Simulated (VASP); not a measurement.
```xyz
2
Lattice="1.6585 -2.9588 0.0000 1.6585 2.9588 0.0000 0.0000 0.0000 5.1622" Properties=species:S:1:pos:R:3 pbc="T T T"
Sc     1.6585     0.9863     1.2905
Sc     1.6585    -0.9863     3.8716
```

Level of theory: PBE GGA, VASP's PBE PAW potentials (set 64) (plane waves; VASP). Numerical set-up: 480 eV cut-off, 12×12×8 Γ-centred mesh, first-order Methfessel-Paxton smearing of 0.10 eV, potentials Sc_sv.

Q: Give the stress tensor in GPa (positive for a compressed cell).

A: 
```
-0.81   0.00   0.00
 0.00  -2.93   0.00
 0.00   0.00  -0.69
```
The pressure is its mean diagonal, -1.48 GPa.

The compound is Sc in the hcp structure. This cell was strained or had an atom moved on purpose.
